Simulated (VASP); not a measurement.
A cell of LiCl (rock salt) near equilibrium:

```xyz
2
Lattice="0.0000 2.5700 2.5700 2.5700 0.0000 2.5700 2.5700 2.5700 0.0000" Properties=species:S:1:pos:R:3 pbc="T T T"
Li     0.0000     0.0000     0.0000
Cl     2.5700     2.5700     2.5700
```

The numbers are results of PBE GGA, VASP's PBE PAW potentials (set 64) (plane waves; VASP), not measurements.

| run | ΔE (meV/atom) | σxx | σyy | σzz | largest shear component, with its sign (GPa) | gap (eV) |
|---|---|---|---|---|---|---|
| as it is | 0.0 | 0.09 | 0.09 | 0.09 | 0.00 | 6.31 |
| after one change | 9.2 | 2.86 | 2.86 | 1.50 | 0.00 | 6.62 |
Stress is in GPa, positive when the cell is compressed; gaps are those on the k-mesh, and 0.00 means metallic.

### Question
Which change was made?
A. biaxial strain of -3.0 % in the xy plane
B. uniaxial strain of +1.5 % along x
C. shear strain γ_xy = +4.0 %
D. shear strain γ_xy = +3.0 %

### Answer
A, biaxial strain of -3.0 % in the xy plane

The compound is LiCl in the rock salt structure. The cell was not relaxed at this level.
